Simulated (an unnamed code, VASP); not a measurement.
# InGa5As6 in two plane-wave programs

One calculation is typed for both programs; each brings its own data sets. How far apart do they land? The cell is taken from a series of runs on this material, whose earlier steps may have relaxed, scaled, displaced or heated it; both programs get it as it stands.

Program: the unnamed code. Level of theory: plane waves, with VASP 6.6.1 beside it; PBEsol. Results are calculated unless marked as measured.

## 1. Set-up

The cell holds 12 atoms: 1 In, 6 As and 5 Ga. Its edges and angles: a = 4.051 Å, b = 4.052 Å, c = 17.200 Å, α = 90.0°, β = 90.0°, γ = 90.0°. It derives from InAs. The structure's axis is c.

As a file:

```xyz
12
Lattice="4.0515 0.0000 0.0000 0.0000 4.0523 0.0000 0.0000 0.0000 17.1997" Properties=species:S:1:pos:R:3 pbc="T T T"
In    0.0000    0.0000    0.8638
As    2.0257    0.0000    2.4899
As    0.0000    2.0261    5.2732
As    2.0257    0.0000    8.0667
As    0.0000    2.0261   10.8595
As    2.0257    0.0000   13.6537
As    0.0000    2.0261   16.4377
Ga    2.0257    2.0261    3.8744
Ga    0.0000    0.0000    6.6697
Ga    2.0257    2.0261    9.4629
Ga    0.0000    0.0000   12.2565
Ga    2.0257    2.0261   15.0526
```

## 2. VASP: single point, PBEsol, pair 1

A single point takes one fixed geometry, so differences don't come from the geometry; what else differs is listed under the comparison.

Lines of VASP's logs that name or quote its potential files are left out.

Input file INCAR:

```
SYSTEM = InGa5As6
PREC = Accurate
ENCUT = 500
EDIFF = 1E-06
NELM = 120
ISMEAR = 0
SIGMA = 0.01
LREAL = .FALSE.
ALGO = Normal
GGA = PS
NBANDS = 66
LORBIT = 11
LWAVE = .FALSE.
LCHARG = .FALSE.
ISIF = 2
LASPH = .TRUE.
GGA_COMPAT = .FALSE.
EFERMI = MIDGAP
KPAR = 2
```

Input file POSCAR:

```
InGa5As6
1.0
    4.0514542799      0.0000000000      0.0000000000
    0.0000000000      4.0522658251      0.0000000000
    0.0000000000      0.0000000000     17.1996840665
In As Ga
1 6 5
Direct
    0.0000000000      0.0000000000      0.0502204666
    0.5000000000      0.0000000000      0.1447624294
    0.0000000000      0.5000000000      0.3065850392
    0.5000000000      0.0000000000      0.4690004033
    0.0000000000      0.5000000000      0.6313782432
    0.5000000000      0.0000000000      0.7938317561
    0.0000000000      0.5000000000      0.9556988446
    0.5000000000      0.5000000000      0.2252626828
    0.0000000000      0.0000000000      0.3877817356
    0.5000000000      0.5000000000      0.5501807665
    0.0000000000      0.0000000000      0.7126023475
    0.5000000000      0.5000000000      0.8751659697
```

Input file KPOINTS:

```
Automatic mesh
0
Gamma
6 6 2
0 0 0
```

Potentials, in the order of the species: In_d, As and Ga_d (PBE family, release 64).

Run with:

```
$ mpirun -np 2 vasp_std
```

Numbers of over 12 decimals in the logs are rounded to 6 here.

The log of the run:

```text
[banner, memory and clock lines left out]
running    2 mpi-ranks, on    1 nodes
 distrk:  each k-point on    1 cores,    2 groups
 distr:  one band on    1 cores,    1 groups

 POSCAR found type information on POSCAR InAsGa
 POSCAR found :  3 types and      12 ions
|                                                                             |
|               ----> ADVICE to this user running VASP <----                  |
|                                                                             |
|     You enforced a specific xc type in the INCAR file but a different       |
|     [... a line on the potential file left out ...]
|     I HOPE YOU KNOW WHAT YOU ARE DOING!                                     |
|                                                                             |

 LDA part: xc-table for (Slater+PW92), standard interpolation
 POSCAR, INCAR and KPOINTS ok, starting setup
 FFT: planning ... GRIDC
 FFT: planning ... GRID_SOFT
 FFT: planning ... GRID
 WAVECAR not read
 entering main loop
       N       E                     dE             d eps       ncg     rms          rms(c)
DAV:   1     0.106117560656E+04    0.10612E+04   -0.45991E+04  4520   0.220E+03
DAV:   2     0.152274233937E+03   -0.90890E+03   -0.87654E+03  4424   0.622E+02
DAV:   3    -0.387013288213E+02   -0.19098E+03   -0.18150E+03  4938   0.206E+02
DAV:   4    -0.543733834800E+02   -0.15672E+02   -0.15445E+02  5142   0.571E+01
DAV:   5    -0.550578700069E+02   -0.68449E+00   -0.68202E+00  5584   0.128E+01    0.855E+00
DAV:   6    -0.539543831374E+02    0.11035E+01   -0.20566E+00  6072   0.141E+01    0.444E+00
DAV:   7    -0.537775945436E+02    0.17679E+00   -0.10379E+00  5424   0.419E+00    0.124E+00
DAV:   8    -0.537710024053E+02    0.65921E-02   -0.20181E-01  5310   0.408E+00    0.480E-01
DAV:   9    -0.537707919827E+02    0.21042E-03   -0.16188E-02  5432   0.151E+00    0.345E-01
DAV:  10    -0.537711043540E+02   -0.31237E-03   -0.52498E-03  6044   0.127E+00    0.224E-01
DAV:  11    -0.537712835559E+02   -0.17920E-03   -0.19440E-03  4844   0.644E-01    0.455E-02
DAV:  12    -0.537713076941E+02   -0.24138E-04   -0.88507E-04  6238   0.224E-01    0.247E-02
DAV:  13    -0.537713256500E+02   -0.17956E-04   -0.20467E-04  5372   0.940E-02    0.145E-02
DAV:  14    -0.537713238332E+02    0.18168E-05   -0.14330E-05  5154   0.950E-02    0.978E-03
DAV:  15    -0.537713235735E+02    0.25966E-06   -0.58707E-06  4864   0.617E-02
   1 F= -.53771324E+02 E0= -.53771324E+02  d E =-.341791E-43
```

OUTCAR, selected parts (step 2):

```text
ion  position               nearest neighbor table
   1  0.000  0.000  0.050-   2 2.60   2 2.60   7 2.60   7 2.60
   2  0.500  0.000  0.145-   8 2.45   8 2.45   1 2.60   1 2.60
   3  0.000  0.500  0.307-   9 2.46   9 2.46   8 2.46   8 2.46
   4  0.500  0.000  0.469-  10 2.46  10 2.46   9 2.46   9 2.46
   5  0.000  0.500  0.631-  10 2.46  10 2.46  11 2.46  11 2.46
   6  0.500  0.000  0.794-  11 2.46  11 2.46  12 2.46  12 2.46
   7  0.000  0.500  0.956-  12 2.45  12 2.45   1 2.60   1 2.60
   8  0.500  0.500  0.225-   2 2.45   2 2.45   3 2.46   3 2.46
   9  0.000  0.000  0.388-   4 2.46   4 2.46   3 2.46   3 2.46
  10  0.500  0.500  0.550-   5 2.46   5 2.46   4 2.46   4 2.46
  11  0.000  0.000  0.713-   6 2.46   6 2.46   5 2.46   5 2.46
  12  0.500  0.500  0.875-   7 2.45   7 2.45   6 2.46   6 2.46

  LATTYP: Found a simple orthorhombic cell.
 ALAT       =     4.0514542799
 B/A-ratio  =     1.0002003096
 C/A-ratio  =     4.2453111595

 Subroutine GETGRP returns: Found  4 space group operations
 (whereof  4 operations were pure point group operations)

The static configuration has the point symmetry C_2v.

 Found     32 irreducible k-points:

   k-points           NKPTS =     32   k-points in BZ     NKDIM =     32   number of bands    NBANDS=     66

   dimension x,y,z NGX =    30 NGY =   30 NGZ =  126
   dimension x,y,z NGXF=    60 NGYF=   60 NGZF=  252

   ENCUT  =  500.0 eV  36.75 Ry    6.06 a.u.   7.39  7.39 31.36*2*pi/ulx,y,z

   NELECT =     108.0000    total number of electrons

 k-points in reciprocal lattice and weights: Automatic mesh
   0.00000000  0.00000000  0.00000000       0.014
   0.16666667  0.00000000  0.00000000       0.028
   0.33333333  0.00000000  0.00000000       0.028
   0.50000000  0.00000000  0.00000000       0.014
   0.00000000  0.16666667  0.00000000       0.028
   0.16666667  0.16666667  0.00000000       0.056
   0.33333333  0.16666667  0.00000000       0.056
   0.50000000  0.16666667  0.00000000       0.028
   0.00000000  0.33333333  0.00000000       0.028
[...]
0.33333333  0.50000000  0.50000000       0.028
   0.50000000  0.50000000  0.50000000       0.014

 average (electrostatic) potential at core
       1 -96.9140       2 -50.0404       3 -50.1381       4 -50.1407       5 -50.1405
       6 -50.1378       7 -50.0406       8 -66.1672       9 -66.1505      10 -66.1521
      11 -66.1505      12 -66.1666

 E-fermi :   4.0133

 k-point     1 :       0.0000    0.0000    0.0000
  band No.  band energies     occupation
    ...
     50       3.0305      2.00000
     51       3.0324      2.00000
     52       3.8442      2.00000
     53       3.9164      2.00000
     54       3.9178      2.00000
     55       4.1089      0.00000
     56       5.1588      0.00000
     57       5.2398      0.00000
     58       5.4268      0.00000
     59       5.5439      0.00000
    ...

 k-point     2 :       0.1667    0.0000    0.0000
  band No.  band energies     occupation
    ...
     50       2.9321      2.00000
     51       3.0437      2.00000
     52       3.0774      2.00000
     53       3.2586      2.00000
     54       3.8124      2.00000
     55       5.4248      0.00000
     56       5.5647      0.00000
     57       5.7904      0.00000
     58       5.8486      0.00000
     59       5.8702      0.00000
    ...

 k-point     3 :       0.3333    0.0000    0.0000
  band No.  band energies     occupation
    ...
     50       2.8656      2.00000
     51       2.9507      2.00000
     52       3.0253      2.00000
     53       3.0586      2.00000
     54       3.4970      2.00000
     55       4.8906      0.00000
     56       4.9967      0.00000
     57       5.9192      0.00000
     58       5.9689      0.00000
     59       6.1182      0.00000
    ...

  Total        0.2453765      0.2064286      0.2317922      0.0000000      0.0000000      0.0000000
  in kB        1.3922401      1.1712543      1.3151645      0.0000000      0.0000000      0.0000000
  external PRESSURE =       1.2928863 kB  Pullay stress =       0.0000000 kB

  energy-cutoff  :      500.00
  volume of cell :      282.38
      direct lattice vectors                 reciprocal lattice vectors
     4.051454280  0.000000000  0.000000000     0.246824950  0.000000000  0.000000000
     0.000000000  4.052265825  0.000000000     0.000000000  0.246775518  0.000000000
     0.000000000  0.000000000 17.199684067     0.000000000  0.000000000  0.058140603

 POSITION                                       TOTAL-FORCE (eV/Angst)
 -----------------------------------------------------------------------------------
      0.00000      0.00000      0.86378         0.000000      0.000000     -0.000865
      2.02573      0.00000      2.48987         0.000000      0.000000     -0.001797
      0.00000      2.02613      5.27317         0.000000      0.000000      0.000510
      2.02573      0.00000      8.06666         0.000000      0.000000      0.001211
      0.00000      2.02613     10.85951         0.000000      0.000000      0.000758
      2.02573      0.00000     13.65366         0.000000      0.000000      0.000306
      0.00000      2.02613     16.43772         0.000000      0.000000     -0.000267
      2.02573      2.02613      3.87445         0.000000      0.000000     -0.005552
      0.00000      0.00000      6.66972         0.000000      0.000000      0.000073
      2.02573      2.02613      9.46294         0.000000      0.000000      0.000843
      0.00000      0.00000     12.25654         0.000000      0.000000      0.000308
      2.02573      2.02613     15.05258         0.000000      0.000000      0.004472
 -----------------------------------------------------------------------------------
    total drift:                                0.000000      0.000000      0.003164

  FREE ENERGIE OF THE ION-ELECTRON SYSTEM (eV)
  ---------------------------------------------------
  free  energy   TOTEN  =       -53.7713235735 eV

  energy  without entropy=      -53.7713235735  energy(sigma->0) =      -53.77132357

 total charge
# of ion       s       p       d       tot
------------------------------------------
    1        0.850   0.774   9.891  11.515
    2        1.215   1.585   0.027   2.828
    3        1.214   1.578   0.030   2.822
    4        1.213   1.580   0.030   2.823
    5        1.213   1.580   0.030   2.823
    6        1.214   1.578   0.030   2.822
    7        1.215   1.585   0.027   2.828
    8        0.882   0.784   9.994  11.660
    9        0.883   0.788   9.991  11.662
   10        0.883   0.788   9.992  11.662
   11        0.883   0.788   9.991  11.662
   12        0.882   0.784   9.993  11.659
--------------------------------------------------
tot         12.546  14.192  60.028  86.766

[... 3 further parts left out ...]
```

The run ends at a pressure of 0.13 GPa, with forces up to 0.0056 eV/Å.

## 3. The unnamed code: single point, PBEsol, pair 1

The unnamed code runs on its PAW soft_1 files.

The same cell, functional and mesh now go to the unnamed code, which takes its cutoff from its data sets.

Input file input.yaml:

```yaml
crystal:
  lattice:
    - [4.0514542799, 0.0, 0.0]
    - [0.0, 4.0522658251, 0.0]
    - [0.0, 0.0, 17.1996840665]
  atoms:
    - { symbol: In, position: [0.0, 0.0, 0.0502204666] }
    - { symbol: As, position: [0.5, 0.0, 0.1447624294] }
    - { symbol: Ga, position: [0.5, 0.5, 0.2252626828] }
    - { symbol: As, position: [0.0, 0.5, 0.3065850392] }
    - { symbol: Ga, position: [0.0, 0.0, 0.3877817356] }
    - { symbol: As, position: [0.5, 0.0, 0.4690004033] }
    - { symbol: Ga, position: [0.5, 0.5, 0.5501807665] }
    - { symbol: As, position: [0.0, 0.5, 0.6313782432] }
    - { symbol: Ga, position: [0.0, 0.0, 0.7126023475] }
    - { symbol: As, position: [0.5, 0.0, 0.7938317561] }
    - { symbol: Ga, position: [0.5, 0.5, 0.8751659697] }
    - { symbol: As, position: [0.0, 0.5, 0.9556988446] }
kpoints:
  mp_grid: { grid: [6, 6, 2] }
hamiltonian:
  xc: pbesol
  pseudopotentials: { kind: paw, paw: { folder: soft_1 }, xc_functional: pbe }
scf:
  occupations: { method: fixed }
  n_extra_bands: 8
output:
  eigenvalues: true
  forces: true
  stress: true
  band_densities: [{ e_range: [-0.08, 0] }, { e_range: [0.13, 0.26] }]
  volumetric_format: npy
```

Run with:

```
$ dft run input.yaml --threads 3 --pin off --max-ram 92160MiB --backend cuda --events-out ev --progress --plain --runs-dir out --devices 1 --max-vram 13GiB
```

The log of the run:

```text
scf.n_extra_bands = 8 over 84 filled bands (N_el = 168.0): the run solves 92 bands
GPUs: using 1 of 1 available (devices: 1).
Engine: dft, x86_64-unknown-linux-gnu
Pseudopotentials: kind: paw
Pseudopotential: In, paw, valence charge 13, recommended cutoff 420 eV (normal), soft_1/In.paw
Pseudopotential: As, paw, valence charge 15, recommended cutoff 420 eV (normal), soft_1/As.paw
Pseudopotential: Ga, paw, valence charge 13, recommended cutoff 420 eV (normal), soft_1/Ga.paw
Functional definition: PBEsol
  exchange = pbesol_x
  correlation = pbesol_c
device memory: the entry about to start is reckoned to put 6.3 GiB on a device that reports 62.8 GiB free (of which the cap on the GPU budget leaves the run 13.0 GiB)
GPU FFT provider: cuFFT
GPU libraries: cuBLAS 13.8.2, cuFFT 12.4.0, cuSOLVER 12.3.4
Crystal: 12 atoms, lattice volume = 282.377 Å³
Basis set: ecut = 420 eV, 5545 PW (Γ), exchange–correlation on 60×60×240 points (8 copies of the dense FFT grid, shifted against one another)
Bands: 92, of which v1, the nominal top of the filled ones, is band 84 counted from 1 (83 counted from 0)
Symmetry: 4 space group operations
Space group: Pmm2 (ITA 25), of the structure as read, at distance tolerance 6.6e-5 Å
k-points: 32 of 72
Non-local potential: In, projectors of the file, l = 0: 2, l = 1: 2, l = 2: 2, l = 3: 1
Non-local potential: As, projectors of the file, l = 0: 2, l = 1: 2, l = 2: 3, l = 3: 1
Non-local potential: Ga, projectors of the file, l = 0: 2, l = 1: 2, l = 2: 3, l = 3: 1
PAW form: soft (Blöchl's): semilocal exchange-correlation on the pseudo side does not see the compensation charge
PAW frozen core: In, regenerated for the run's functional, and the local potential with it (the file was generated under x = pbe(κ = 0.804, μ = 0.219515), c = pbe(β = 0.066725))
PAW frozen core: As, regenerated for the run's functional, and the local potential with it (the file was generated under x = pbe(κ = 0.804, μ = 0.219515), c = pbe(β = 0.066725))
PAW frozen core: Ga, regenerated for the run's functional, and the local potential with it (the file was generated under x = pbe(κ = 0.804, μ = 0.219515), c = pbe(β = 0.066725))
PAW one-centre angular grid: In, 590 points (default); XC on 64 Gauss nodes
PAW one-centre angular grid: As, 590 points (default); XC on 64 Gauss nodes
PAW one-centre angular grid: Ga, 590 points (default); XC on 64 Gauss nodes
Initial density: superposition of atomic densities (chi_scale 0.1, normalization cell, long waves kept (reshape's long-wave potential 0.22 eV rms))
Initial wavefunctions: pseudopotential atomic-orbital guess
GPU buffer pool allocated for 108000 grid points (all kernels)
GPU transforms: local potential and band sums: pruned to the plane-wave sphere, on 27×27×120
Functional: x = pbesol(κ = 0.804, μ = 0.123457), c = pbesol(β = 0.046)
SCF iter   1: F=—  HF=-53123.757088 eV  |F-HF|=—  |Δ(HF+E_count)|=         —  Δρ=4.04e-2  dr2=3.00e0  ethr=3.10e-3  ⟨swp⟩=4.9  Hψ=9613  notcnv=0  defer=155
preconditioner: auto → Resta (q_TF=auto, 2.502 Å⁻¹)  ε∞=4.0  [insulator: Δε(μ)=0.235 eV  Ē_g=13.289 eV  n_scr=84 (ndim 8)  ℏωp=23.0 eV  f_vac=0.003  ε∞_Penn≈4.0]
SCF iter   2: F=—  HF=-53123.310576 eV  |F-HF|=—  |Δ(HF+E_count)|=   4.47e-1  Δρ=2.24e-2  dr2=9.79e-1  ethr=1.79e-3  ⟨swp⟩=2.0  Hψ=3696  notcnv=0  defer=145
SCF iter   3: F=—  HF=-53123.110530 eV  |F-HF|=—  |Δ(HF+E_count)|=   2.00e-1  Δρ=4.32e-3  dr2=3.97e-1  ethr=5.83e-4  ⟨swp⟩=2.5  Hψ=3396  notcnv=0  defer=173
SCF iter   4: F=—  HF=-53123.061877 eV  |F-HF|=—  |Δ(HF+E_count)|=   4.87e-2  Δρ=1.85e-3  dr2=1.18e-2  ethr=2.36e-4  ⟨swp⟩=2.5  Hψ=3538  notcnv=0  defer=190
SCF iter   5: F=—  HF=-53123.068402 eV  |F-HF|=—  |Δ(HF+E_count)|=   6.52e-3  Δρ=6.34e-4  dr2=1.27e-3  ethr=6.99e-6  ⟨swp⟩=2.1  Hψ=5424  notcnv=0  defer=192
SCF iter   6: F=—  HF=-53123.068331 eV  |F-HF|=—  |Δ(HF+E_count)|=   7.05e-5  Δρ=2.29e-4  dr2=1.48e-4  ethr=7.53e-7  ⟨swp⟩=2.0  Hψ=5617  notcnv=0  defer=192
SCF iter   7: F=—  HF=-53123.067971 eV  |F-HF|=—  |Δ(HF+E_count)|=   3.60e-4  Δρ=9.37e-5  dr2=1.90e-5  ethr=8.82e-8  ⟨swp⟩=2.0  Hψ=4915  notcnv=0  defer=118
SCF iter   8: F=—  HF=-53123.068700 eV  |F-HF|=—  |Δ(HF+E_count)|=   7.28e-4  Δρ=3.69e-5  dr2=2.41e-6  ethr=1.13e-8  ⟨swp⟩=2.0  Hψ=5562  notcnv=0  defer=79
SCF iter   9: F=—  HF=-53123.068705 eV  |F-HF|=—  |Δ(HF+E_count)|=   5.54e-6  Δρ=1.09e-5  dr2=2.73e-7  ethr=1.44e-9  ⟨swp⟩=2.0  Hψ=5361  notcnv=0  defer=79
SCF iter  10: F=-53123.068706 eV  HF=-53123.068706 eV  |F-HF|=5.28e-8  |Δ(HF+E_count)|=   3.28e-7  Δρ=3.73e-6  dr2=3.79e-8  ethr=5.95e-11  ⟨swp⟩=10.8  Hψ=14817  notcnv=0
SCF 1 converged in 10 iterations: F = -53123.068706 eV  dr2 = 3.79e-8
  greatest PAW one-centre occupation: 0.999 electrons in one spin orbital (limit 2), on the As atom at site 7 (counted from 0), in its partial waves of l = 2
device memory: the entry about to start is reckoned to put 4.4 GiB on a device that reports 63.8 GiB free (of which the cap on the GPU budget leaves the run 13.0 GiB)
NSCF: frozen V_eff on 32 k-points
SCF converged after 10 iterations
Free energy (F): -53123.068706 eV
Harris-Foulkes:  -53123.068706 eV  (|F-HF|=5.28e-8)
Internal energy: -53123.068706 eV  (E = F + TS)
E sigma→0 (E₀):  -53123.068706 eV
Fermi energy:    7.726731 eV
--- Per-component energies (eV) ---
  E_band       = -1946.615481
  E_kinetic    = 1365.894189
  E_local      = -22059.787251  (includes V_loc(G=0)·N_el)
  E_nonlocal   = -2484.073817
  E_hartree    = 12518.017657
  E_xc         = -875.691990
  E_vxc        = -812.290955  (∫ρ·V_xc dr)
  E_paw        = -25725.351910  (= ΣΔE_a)
  E_vpaw       = -2992.395483  (= ΣTr[D̂ρ^β])
  E_aug_tail   = -0.000905  (compensation charges beyond the density's cutoff)
  E_ewald      = -15872.424058
  E_core_change = 10.349380  (= ΣΔE_core)
  E_smearing   = -0.000000  (= −TS)
  E_closure    = -0.000000  (closes the sum)
  Σ components = -53123.068706   (vs F -53123.068706, Δ=0.00e0)
--- Forces (eV/Å), atoms counted from 1 ---
  atom   1  In     0.00000000    -0.00000000    -0.00022782
  atom   2  As    -0.00000000     0.00000000    -0.00068221
  atom   3  Ga    -0.00000000     0.00000000    -0.00647008
  atom   4  As     0.00000000     0.00000000     0.00106769
  atom   5  Ga     0.00000000    -0.00000000    -0.00070616
  atom   6  As     0.00000000    -0.00000000     0.00116244
  atom   7  Ga    -0.00000000    -0.00000000     0.00021974
  atom   8  As     0.00000000     0.00000000     0.00124973
  atom   9  Ga     0.00000000     0.00000000     0.00025036
  atom  10  As     0.00000000    -0.00000000     0.00022712
  atom  11  Ga     0.00000000    -0.00000000     0.00476955
  atom  12  As    -0.00000000     0.00000000    -0.00086070
  max |Σ_I F_I| component: 3.39e-7 eV/Å
--- Stress (GPa, compression-positive) ---
       -0.006154       0.000000       0.000000
        0.000000      -0.028208      -0.000000
        0.000000      -0.000000      -0.013577
  P = ⅓ Tr σ = -0.0160 GPa (-0.160 kbar)
--- Band table (eV; the first three rows and the last of 32) ---
  k-point 0: bands = [... 80 lower, 6.8445, 7.6534, 7.7254, 7.7267, 7.9088, 8.9758, 9.0586, 9.2446, ... 4 higher]
  k-point 1: bands = [... 80 lower, 7.2954, 7.2968, 7.5006, 7.5022, 8.9504, 8.9532, 9.1667, 9.2061, ... 4 higher]
  k-point 2: bands = [... 80 lower, 6.8558, 6.8910, 7.0698, 7.6229, 9.2401, 9.3761, 9.6019, 9.6639, ... 4 higher]
  k-point 31: bands = [... 80 lower, 4.8951, 4.9287, 4.9287, 4.9556, 9.5467, 9.5471, 9.6201, 9.6202, ... 4 higher]
--- Band densities, each state counted as filled ---
  window                                       electrons  max residual (eV)  cut levels
  e_range: [-0.08, 0]                           0.083333             1.1e-6           0
  e_range: [0.13, 0.26]                         0.027778             5.1e-7           0
```

Elapsed: 25 s, on 1 × NVIDIA H100 80GB HBM3 (shared by up to 6 runs) with 3 threads of AMD EPYC 7R13 (Zen 3), shared host; peak memory 1.3 GiB.

In the SCF lines HF is the Harris–Foulkes energy and dr2 the Hartree energy of the density residual, in eV; the loop may stop once dr2 is under the threshold and the program's other checks hold. Hψ counts applications of the Hamiltonian.

The run ends at a pressure of -0.02 GPa, with forces up to 0.0065 eV/Å.

[end of part 1 of 2]

[Lines on the potential files, build, host, timing and source positions are cut from VASP's logs without a mark.]

[Logs are printed without paths, hosts, clocks, repeated set-up lines and the standing remarks that a program may print on its own settings, such as how far it seeks lower states.]

[Hosts, paths, dates, database ids (printed as entryN), source tags and the programs' standing remarks are cut or masked in the printed files.]

[VASP runs that did not converge can be left out without a line of their own.]
